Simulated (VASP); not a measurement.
All values below come from PBE GGA, VASP's PBE PAW potentials (set 64) (plane waves; VASP).

Input for VASP

### POSCAR
```
Ge, (111) planes slid
1.0
  4.0008100000   0.0000000000   0.0000000000
 -2.0004050000   3.4648030000   0.0000000000
 -0.2500510000  -0.1443670000  19.5998870000
Ge
12
Cartesian
 -0.0000010002  -0.0000005775   0.0019599887
  0.0000009533  -0.0000017585   2.4519458637
  2.0004051875   1.1549344430   3.2686143553
  2.0004071410   1.1549332620   5.7186002303
 -0.0000023755   2.3098696078   6.5352491221
 -0.0000004220   2.3098684268   8.9852349971
  0.0000008127  -0.0000018366   9.8019034887
  0.0000007658   0.0000004472  12.2518893637
  2.0004070004   1.1549331839  13.0685578553
  2.0004029527   1.1549354677  15.5185437303
 -0.0000005626   2.3098683487  16.3351926221
  0.0000013909   2.3098671677  18.7851784971
```

KPOINTS:
```
Automatic mesh
0
Gamma
6 6 1
0 0 0
```

**INCAR**
```
# general
SYSTEM  = Ge, (111) planes slid
PREC    = Normal
ENCUT   = 400
LREAL   = Auto   # projection in real space or not
LASPH   = T   # aspherical one-centre terms
SYMPREC = 1E-4

# electronic loop
EDIFF   = 1E-6
NELM    = 100   # most electronic steps
NELMIN  = 4
ALGO    = Normal   # blocked Davidson
LMAXMIX = 4

# smearing
ISMEAR  = 0   # Gaussian
SIGMA   = 0.05

# functional
GGA     = PE   # PBE

# output
LWAVE   = F
LCHARG  = F
LORBIT  = 11   # lm-projected
LVHAR   = T
```

POTCAR, in this order: Ge (PBE.64 set). Program: vasp_std. Read from the step before: WAVECAR.

Output of the run:

File OUTCAR:
```
 ion  position               nearest neighbor table
   1  0.000  0.000  0.000-  12 2.18   2 2.45  12 2.60  12 2.60
   2  0.010  0.005  0.125-   1 2.45   3 2.45   3 2.45   3 2.45
   3  0.681  0.340  0.167-   4 2.45   2 2.45   2 2.45   2 2.45
   4  0.691  0.345  0.292-   5 2.45   5 2.45   3 2.45   5 2.45
   5  0.361  0.681  0.333-   4 2.45   4 2.45   6 2.45   4 2.45
   6  0.372  0.686  0.458-   5 2.45   7 2.45   7 2.45   7 2.45
   7  0.042  0.021  0.500-   8 2.45   6 2.45   6 2.45   6 2.45
   8  0.052  0.026  0.625-   7 2.45   9 2.45   9 2.45   9 2.45
   9  0.722  0.361  0.667-  10 2.45   8 2.45   8 2.45   8 2.45
  10  0.733  0.366  0.792-  11 2.45  11 2.45  11 2.45   9 2.45
  11  0.403  0.701  0.833-  10 2.45  10 2.45  10 2.45  12 2.45
  12  0.413  0.707  0.958-   1 2.18  11 2.45   1 2.60   1 2.60
  LATTYP: Found a base centered monoclinic cell.
 ALAT       =     6.9296061436
 B/A-ratio  =     0.5773502612
 C/A-ratio  =     2.8287341601
 COS(beta)  =    -0.0147298142
 Subroutine PRICEL returns:
 Original cell was already a primitive cell.
 Subroutine GETGRP returns: Found  4 space group operations
The static configuration has the point symmetry C_1h.
 The point group associated with its full space group is C_2h.
The dynamic configuration has the point symmetry C_1h.
 Subroutine INISYM returns: Found  4 space group operations
...
```

### OSZICAR
```
       N       E                     dE             d eps       ncg     rms          rms(c)
DAV:   1    -0.530047947274E+02   -0.53005E+02   -0.30922E-06   837   0.964E-03    0.134E-03
DAV:   2    -0.530047945363E+02    0.19111E-06   -0.97636E-07   606   0.566E-03    0.779E-04
DAV:   3    -0.530047945366E+02   -0.31400E-09   -0.53068E-07   599   0.327E-03    0.396E-04
DAV:   4    -0.530047945653E+02   -0.28652E-07   -0.14942E-07   550   0.189E-03
   1 F= -.53004795E+02 E0= -.53003915E+02  d E =-.175997E-02
```

**OUTCAR**
```
------------------------ aborting loop because EDIFF is reached ----------------------------------------
  FORCE on cell =-STRESS in cart. coord.  units (eV):
  Direction    XX          YY          ZZ          XY          YZ          ZX
  --------------------------------------------------------------------------------------
  Total       10.9717692      7.8492128      7.9415239      2.7042127      1.7215151      2.9817516
  in kB       64.7004354     46.2867455     46.8311031     15.9467206     10.1517608     17.5833654
  external PRESSURE =      52.6060947 kB  Pullay stress =       0.0000000 kB
  volume of cell :      271.69
      direct lattice vectors                 reciprocal lattice vectors
     4.000810000  0.000000000  0.000000000     0.249949385  0.144308349  0.004251732
    -2.000405000  3.464803000  0.000000000     0.000000000  0.288616698  0.002125866
    -0.250051000 -0.144367000 19.599887000     0.000000000  0.000000000  0.051020702
 POSITION                                       TOTAL-FORCE (eV/Angst)
 -----------------------------------------------------------------------------------
     -0.00000     -0.00000      0.00196         3.609081      2.083704      0.907730
      0.00000     -0.00000      2.45195         0.052616      0.030378     -0.021782
      2.00041      1.15493      3.26861        -0.046715     -0.026971      0.010530
      2.00041      1.15493      5.71860         0.022264      0.012854      0.009379
     -0.00000      2.30987      6.53525        -0.017923     -0.010348     -0.009451
     -0.00000      2.30987      8.98523         0.006202      0.003581      0.013609
      0.00000     -0.00000      9.80190        -0.006202     -0.003581     -0.013609
      0.00000      0.00000     12.25189         0.017923      0.010348      0.009451
      2.00041      1.15493     13.06856        -0.022264     -0.012854     -0.009379
      2.00040      1.15494     15.51854         0.046715      0.026971     -0.010530
     -0.00000      2.30987     16.33519        -0.052616     -0.030378      0.021782
      0.00000      2.30987     18.78518        -3.609081     -2.083704     -0.907730
 -----------------------------------------------------------------------------------
    total drift:                               -0.000193      0.000556     -0.004037
  FREE ENERGIE OF THE ION-ELECTRON SYSTEM (eV)
  ---------------------------------------------------
  free  energy   TOTEN  =       -53.0047945653 eV

  energy  without entropy=      -53.0030345962  energy(sigma->0) =      -53.00391458

 total charge

# of ion       s       p       d       tot
------------------------------------------
    1        1.140   1.288   0.066   2.494
    2        1.129   1.265   0.061   2.455
    3        1.129   1.264   0.061   2.455
    4        1.129   1.266   0.061   2.456
    5        1.129   1.265   0.061   2.456
    6        1.128   1.266   0.061   2.456
    7        1.128   1.266   0.061   2.456
    8        1.129   1.265   0.061   2.456
    9        1.129   1.266   0.061   2.456
   10        1.129   1.264   0.061   2.455
   11        1.129   1.265   0.061   2.455
   12        1.140   1.288   0.066   2.494
--------------------------------------------------
tot         13.567  15.229   0.746  29.543
```
(Selected blocks of OUTCAR.)

The cell is a supercell, built from Ge (diamond).
